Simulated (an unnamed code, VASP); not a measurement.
## Cross-check of H2C15 (armchair C ribbon N=15 H edges) between VASP and the unnamed code

Aim: how closely do two programs agree when they are given the same cell, functional and k mesh? The cell is taken from a series of runs on this material, whose earlier steps may have relaxed, scaled, displaced or heated it; both programs get it as it stands.

Calculated with the unnamed code; plane waves, with VASP 6.6.1 beside it; PBE.

## Step 1: The structure

The cell holds 34 atoms: 30 C and 4 H. Cell: a = 26.070 Å, b = 7.000 Å, c = 4.286 Å, α = 90.0°, β = 90.0°, γ = 90.0°. Vacuum lies along a and b. The structure's axis is c.

## Step 2: unnamed code: single point, PBE

The unnamed code runs on its default PAW (the set named soft_2) files.

A single point takes one fixed geometry, so differences don't come from the geometry; what else differs is listed under the comparison.

Contents of input.yaml:

```yaml
crystal:
  lattice:
    - [26.07, 0.0, 0.0]
    - [0.0, 7.0, 0.0]
    - [0.0, 0.0, 4.2862627982]
  atoms:
    - { symbol: C, position: [0.170135642, 0.5, 0.006751533] }
    - { symbol: C, position: [0.263515998, 0.5, 0.999916799] }
    - { symbol: C, position: [0.358209949, 0.5, 0.999620146] }
    - { symbol: C, position: [0.452779777, 0.5, 0.000252998] }
    - { symbol: C, position: [0.547220223, 0.5, 0.000252998] }
    - { symbol: C, position: [0.641790051, 0.5, 0.999620146] }
    - { symbol: C, position: [0.736484002, 0.5, 0.999916799] }
    - { symbol: C, position: [0.829864358, 0.5, 0.006751533] }
    - { symbol: C, position: [0.170135642, 0.5, 0.3265818] }
    - { symbol: C, position: [0.263515998, 0.5, 0.333416535] }
    - { symbol: C, position: [0.358209949, 0.5, 0.333713187] }
    - { symbol: C, position: [0.452779777, 0.5, 0.333080335] }
    - { symbol: C, position: [0.547220223, 0.5, 0.333080335] }
    - { symbol: C, position: [0.641790051, 0.5, 0.333713187] }
    - { symbol: C, position: [0.736484002, 0.5, 0.333416535] }
    - { symbol: C, position: [0.829864358, 0.5, 0.3265818] }
    - { symbol: H, position: [0.133390671, 0.5, 0.446646174] }
    - { symbol: H, position: [0.866609329, 0.5, 0.446646174] }
    - { symbol: C, position: [0.216322889, 0.5, 0.498790957] }
    - { symbol: C, position: [0.311015735, 0.5, 0.500603274] }
    - { symbol: C, position: [0.405412522, 0.5, 0.500146895] }
    - { symbol: C, position: [0.5, 0.5, 0.499749841] }
    - { symbol: C, position: [0.594587478, 0.5, 0.500146895] }
    - { symbol: C, position: [0.688984265, 0.5, 0.500603274] }
    - { symbol: C, position: [0.783677111, 0.5, 0.498790957] }
    - { symbol: C, position: [0.216322889, 0.5, 0.834542376] }
    - { symbol: C, position: [0.311015735, 0.5, 0.832730059] }
    - { symbol: C, position: [0.405412522, 0.5, 0.833186438] }
    - { symbol: C, position: [0.5, 0.5, 0.833583493] }
    - { symbol: C, position: [0.594587478, 0.5, 0.833186438] }
    - { symbol: C, position: [0.688984265, 0.5, 0.832730059] }
    - { symbol: C, position: [0.783677111, 0.5, 0.834542376] }
    - { symbol: H, position: [0.133390671, 0.5, 0.886687159] }
    - { symbol: H, position: [0.866609329, 0.5, 0.886687159] }
kpoints:
  mp_grid: { grid: [1, 1, 19] }
  band_path: { path: ["Γ", Z], npoints: 90 }
scf:
  occupations: { method: fermi_dirac, width: 0.05 }
hamiltonian:
  xc: pbe
output:
  dos: { e_range: [-5, 4] }
  write_potential: true
  write_density: true
  volumetric_format: npy
```

On the command line:

```sh
> dft run input.yaml --threads 4 --pin off --max-ram 16384MiB --backend cpu --events-out ev --progress --plain --runs-dir out
```

Numbers of over 12 decimals in the logs are rounded to 6 here.

What it wrote:

```text
Engine: dft, aarch64-unknown-linux-gnu
Pseudopotentials: kind: paw
Pseudopotential: C, paw, valence charge 4, recommended cutoff 420 eV (normal), C.paw
Pseudopotential: H, paw, valence charge 1, recommended cutoff 420 eV (normal), H.paw
Functional definition: PBE
  parameter kappa = 0.804
  parameter beta = 0.066725
  exchange = pbe_x(kappa = kappa, mu = beta*pi^2/3)
  correlation = pbe_c(beta = beta)
Crystal: 34 atoms, lattice volume = 782.200 Å³
Basis set: ecut = 420 eV, 15323 PW (Γ)
Bands: 96, of which v1, the nominal top of the filled ones, is band 62 counted from 1 (61 counted from 0)
Symmetry: 8 space group operations
Space group: Pmmm (ITA 47), of the structure as read, at distance tolerance 9.2e-5 Å
k-points: 10 of 19
Non-local potential: C, projectors of the file, l = 0: 2, l = 1: 2, l = 2: 1
Non-local potential: H, projectors of the file, l = 0: 2, l = 1: 1
PAW form: soft (Blöchl's): semilocal exchange-correlation on the pseudo side does not see the compensation charge
PAW one-centre angular grid: C, 110 points (default); XC on 64 Gauss nodes
PAW one-centre angular grid: H, 110 points (default); XC on 64 Gauss nodes
Initial density: superposition of atomic densities (neutral atoms: chi_scale 0, normalization atom), corrected by the library's trained network
Initial wavefunctions: pseudopotential atomic-orbital guess
Functional: x = pbe(κ = 0.804, μ = 0.219515), c = pbe(β = 0.066725)
SCF iter   1: F=—  HF=-7591.489154 eV  |F-HF|=—  |Δ(HF+E_count)|=         —  Δρ=2.67e-3  dr2=1.60e-1  ethr=1.77e-3  ⟨swp⟩=10.1  Hψ=5673  notcnv=0  defer=182
preconditioner: auto → Resta (q_TF=auto, 2.007 Å⁻¹)  ε∞=2.0  [insulator: Δε(μ)=0.498 eV  Ē_g=14.436 eV  σ=0.050 eV  W_gap=0.99  n_scr=118 (ndim 8)  ℏωp=14.8 eV  f_vac=0.580  D(μ)=0.03/eV (n_scr^D=0)  ε∞_Penn≈2.0  vacuum switching on, ρ_ref=1.5e-2 e/Å³]
SCF iter   2: F=—  HF=-7591.469666 eV  |F-HF|=—  |Δ(HF+E_count)|=   1.95e-2  Δρ=2.00e-3  dr2=1.00e-1  ethr=1.29e-4  ⟨swp⟩=2.0  Hψ=1498  notcnv=0  defer=275
SCF iter   3: F=—  HF=-7591.457339 eV  |F-HF|=—  |Δ(HF+E_count)|=   1.23e-2  Δρ=1.07e-3  dr2=2.21e-2  ethr=8.10e-5  ⟨swp⟩=2.0  Hψ=1028  notcnv=0  defer=275
SCF iter   4: F=—  HF=-7591.454899 eV  |F-HF|=—  |Δ(HF+E_count)|=   2.44e-3  Δρ=5.15e-4  dr2=3.36e-3  ethr=1.78e-5  ⟨swp⟩=1.8  Hψ=1035  notcnv=0  defer=275
SCF iter   5: F=—  HF=-7591.455760 eV  |F-HF|=—  |Δ(HF+E_count)|=   8.62e-4  Δρ=1.78e-4  dr2=1.86e-4  ethr=2.71e-6  ⟨swp⟩=2.4  Hψ=1562  notcnv=0  defer=274
SCF iter   6: F=—  HF=-7591.456151 eV  |F-HF|=—  |Δ(HF+E_count)|=   3.91e-4  Δρ=6.60e-5  dr2=2.93e-5  ethr=1.50e-7  ⟨swp⟩=2.0  Hψ=1211  notcnv=0  defer=274
SCF iter   7: F=—  HF=-7591.456062 eV  |F-HF|=—  |Δ(HF+E_count)|=   8.94e-5  Δρ=1.67e-5  dr2=2.54e-6  ethr=2.37e-8  ⟨swp⟩=2.1  Hψ=1159  notcnv=0  defer=274
SCF iter   8: F=—  HF=-7591.456061 eV  |F-HF|=—  |Δ(HF+E_count)|=   2.37e-7  Δρ=5.04e-6  dr2=1.47e-7  ethr=2.05e-9  ⟨swp⟩=2.0  Hψ=1132  notcnv=0  defer=274
SCF iter   9: F=-7591.456062 eV  HF=-7591.456062 eV  |F-HF|=6.19e-8  |Δ(HF+E_count)|=   6.30e-7  Δρ=1.94e-6  dr2=3.03e-8  ethr=8.06e-11  ⟨swp⟩=26.9  Hψ=6986  notcnv=0
SCF 1 converged in 9 iterations: F = -7591.456062 eV  dr2 = 3.03e-8
  greatest PAW one-centre occupation: 0.678 electrons in one spin orbital (limit 2), on the C atom at site 15 (counted from 0), in its partial waves of l = 0
NSCF: frozen V_eff on 91 k-points
WARN: The output density's exchange-correlation potential varies sharply where the density is thin. Do not read a vacuum level from v_tot or v_xc, or from such a field of the output density. On a cell that repeats whose density bears no net charge and no dipole along the vacuum's axis use v_es (v_loc + v_h of the components); under efield.dipole_correction with no amplitude use v_es + v_field, which holds any externa [...]
SCF converged after 9 iterations
Free energy (F): -7591.456062 eV
Harris-Foulkes:  -7591.456062 eV  (|F-HF|=6.19e-8)
Internal energy: -7591.455593 eV  (E = F + TS)
E sigma→0 (E₀):  -7591.455827 eV
Entropy (-TS):   -0.000469 eV (-0.014 meV/atom)
Fermi energy:    -0.148574 eV
--- Per-component energies (eV) ---
  E_band       = -1134.724948
  E_kinetic    = 2776.837064
  E_local      = -28007.324610  (includes V_loc(G=0)·N_el)
  E_nonlocal   = 825.800930
  E_hartree    = 12651.242084
  E_xc         = -1473.706817
  E_vxc        = -1825.860119  (∫ρ·V_xc dr)
  E_paw        = -2982.386903  (= ΣΔE_a)
  E_vpaw       = -206.653019  (= ΣTr[D̂ρ^β])
  E_aug_tail   = -0.005376  (compensation charges beyond the density's cutoff)
  E_ewald      = 8618.088036
  E_smearing   = -0.000469  (= −TS)
  E_closure    = -0.000000  (closes the sum)
  Σ components = -7591.456062   (vs F -7591.456062, Δ=0.00e0)
--- Band table (eV; the first three rows and the last of 10) ---
  k-point 0: bands = [... 58 lower, -1.7308, -1.1431, -0.8341, -0.3933, 0.0962, 0.5501, 0.7797, 1.2138, ... 30 higher]
  k-point 1: bands = [... 58 lower, -1.8435, -1.2887, -0.9097, -0.6697, 0.3688, 0.6131, 0.9313, 1.3473, ... 30 higher]
  k-point 2: bands = [... 58 lower, -1.8828, -1.6345, -1.1064, -1.1000, 0.7732, 0.7887, 1.2946, 1.5520, ... 30 higher]
  k-point 9: bands = [... 58 lower, -3.2696, -2.9207, -2.6910, -2.5299, 1.6182, 1.8566, 2.0975, 2.6644, ... 30 higher]
```

Elapsed: 1.7 min, on 4 threads of Arm Neoverse V2, shared host; peak memory 3.8 GiB.

## Step 3: VASP: single point, PBE

The same cell, functional, mesh and smearing now go to VASP, with its own data sets.

Lines of VASP's logs that name or quote its potential files are left out.

Contents of INCAR:

```
SYSTEM = H2C15
PREC = Accurate
ENCUT = 520
EDIFF = 1E-06
NELM = 120
ISMEAR = -1
SIGMA = 0.05
LREAL = Auto
ALGO = Normal
GGA = PE
NBANDS = 88
LORBIT = 11
LWAVE = .FALSE.
LCHARG = .FALSE.
ISIF = 2
LASPH = .TRUE.
GGA_COMPAT = .FALSE.
EFERMI = MIDGAP
KPAR = 4
```

Contents of POSCAR:

```
H2C15
1.0
   26.0700000000      0.0000000000      0.0000000000
    0.0000000000      7.0000000000      0.0000000000
    0.0000000000      0.0000000000      4.2862627982
C H
30 4
Direct
    0.1701356420      0.5000000000      0.0067515330
    0.2635159980      0.5000000000      0.9999167985
    0.3582099490      0.5000000000      0.9996201460
    0.4527797770      0.5000000000      0.0002529980
    0.5472202230      0.5000000000      0.0002529980
    0.6417900510      0.5000000000      0.9996201460
    0.7364840020      0.5000000000      0.9999167985
    0.8298643580      0.5000000000      0.0067515330
    0.1701356420      0.5000000000      0.3265818000
    0.2635159980      0.5000000000      0.3334165345
    0.3582099490      0.5000000000      0.3337131870
    0.4527797770      0.5000000000      0.3330803350
    0.5472202230      0.5000000000      0.3330803350
    0.6417900510      0.5000000000      0.3337131870
    0.7364840020      0.5000000000      0.3334165345
    0.8298643580      0.5000000000      0.3265818000
    0.2163228890      0.5000000000      0.4987909570
    0.3110157350      0.5000000000      0.5006032740
    0.4054125220      0.5000000000      0.5001468950
    0.5000000000      0.5000000000      0.4997498405
    0.5945874780      0.5000000000      0.5001468950
    0.6889842650      0.5000000000      0.5006032740
    0.7836771110      0.5000000000      0.4987909570
    0.2163228890      0.5000000000      0.8345423760
    0.3110157350      0.5000000000      0.8327300590
    0.4054125220      0.5000000000      0.8331864380
    0.5000000000      0.5000000000      0.8335834925
    0.5945874780      0.5000000000      0.8331864380
    0.6889842650      0.5000000000      0.8327300590
    0.7836771110      0.5000000000      0.8345423760
    0.1333906710      0.5000000000      0.4466461740
    0.8666093290      0.5000000000      0.4466461740
    0.1333906710      0.5000000000      0.8866871590
    0.8666093290      0.5000000000      0.8866871590
```

Contents of KPOINTS:

```
Automatic mesh
0
Gamma
1 1 19
0 0 0
```

PAW data sets: C and H (PBE family, release 64).

On the command line:

```sh
> mpirun -np 4 vasp_std
```

What it wrote:

```text
[banner, memory and clock lines left out]
running    4 mpi-ranks, on    1 nodes
[...]
LDA part: xc-table for (Slater+PW92), standard interpolation
 POSCAR, INCAR and KPOINTS ok, starting setup
[...]
entering main loop
       N       E                     dE             d eps       ncg     rms          rms(c)
DAV:   1     0.926850965253E+03    0.92685E+03   -0.51815E+04  1784   0.114E+03
DAV:   2    -0.168161818288E+03   -0.10950E+04   -0.10423E+04  2528   0.275E+02
DAV:   3    -0.307613393928E+03   -0.13945E+03   -0.13861E+03  2168   0.101E+02
DAV:   4    -0.311645336231E+03   -0.40319E+01   -0.40207E+01  2256   0.205E+01
[...]
DAV:  21    -0.290014487738E+03   -0.25882E-05   -0.22793E-07  1336   0.133E-03    0.362E-04
DAV:  22    -0.290014489326E+03   -0.15875E-05   -0.12153E-07  1344   0.792E-04    0.968E-05
DAV:  23    -0.290014489789E+03   -0.46285E-06   -0.38345E-08  1280   0.448E-04
   1 F= -.29001449E+03 E0= -.29001425E+03  d E =-.470248E-03
```

Parts of OUTCAR (step 3):

```text
  Total        0.9934916      0.3610029      1.0554965      0.0000000      0.0000000      0.0000000
  in kB        2.0349648      0.7394407      2.1619693      0.0000000      0.0000000      0.0000000
  external PRESSURE =       1.6454583 kB  Pullay stress =       0.0000000 kB

 POSITION                                       TOTAL-FORCE (eV/Angst)
 -----------------------------------------------------------------------------------
      4.43544      3.50000      0.02894        -0.023726     -0.000000     -0.018151
      6.86986      3.50000      4.28591        -0.011367     -0.000000     -0.000474
      9.33853      3.50000      4.28463        -0.000200     -0.000000     -0.005493
     11.80397      3.50000      0.00108         0.000616     -0.000000      0.003074
     14.26603      3.50000      0.00108        -0.000616     -0.000000      0.003074
     16.73147      3.50000      4.28463         0.000200     -0.000000     -0.005493
     19.20014      3.50000      4.28591         0.011367     -0.000000     -0.000474
     21.63456      3.50000      0.02894         0.023726      0.000000     -0.018151
      4.43544      3.50000      1.39982        -0.023726     -0.000000      0.018151
      6.86986      3.50000      1.42911        -0.011367     -0.000000      0.000474
      9.33853      3.50000      1.43038        -0.000200     -0.000000      0.005493
     11.80397      3.50000      1.42767         0.000616     -0.000000     -0.003074
     14.26603      3.50000      1.42767        -0.000616     -0.000000     -0.003074
     16.73147      3.50000      1.43038         0.000200     -0.000000      0.005493
[...]
-----------------------------------------------------------------------------------
    total drift:                                0.000000      0.000000      0.000158

  FREE ENERGIE OF THE ION-ELECTRON SYSTEM (eV)
  ---------------------------------------------------
  free  energy   TOTEN  =      -290.0144897886 eV

  energy  without entropy=     -290.0140195404  energy(sigma->0) =     -290.01425466

[... 3 further parts left out ...]
[key lines of the parts left out:]
E-fermi :  -0.9410
```

## Step 4: Side by side

Known differences besides the potentials themselves: the cutoff is 420 eV in the unnamed code and 520 eV in VASP (PREC = Accurate, projectors in real space). Total energies have different zeros and are not compared.

The two programs side by side:

| quantity | unnamed code | VASP | difference |
| --- | --- | --- | --- |
| gap on the k mesh (eV) | 0.489 | 0.489 | 0.000 |

A gap on the mesh is an upper bound, since the band edges may lie between its points.

## Step 5: Outcome

| Item | Value |
| --- | --- |
| difference in gap on the k mesh (single point, PBE) | 2.3e-4 eV |

In words: The difference in gap on the k mesh is 2.3e-4 eV (single point, PBE), within the 0.08 eV picked in this series as the mark of a large difference. How closely two codes agree says nothing of how well the functional describes the real material.

[Lines on the potential files, build, host, timing and source positions are cut from VASP's logs without a mark.]

[Logs are printed without paths, hosts, clocks, repeated set-up lines and the standing remarks that a program may print on its own settings, such as how far it seeks lower states.]

[Hosts, paths, dates, database ids (printed as entryN), source tags and the programs' standing remarks are cut or masked in the printed files.]

[VASP runs that did not converge can be left out without a line of their own.]
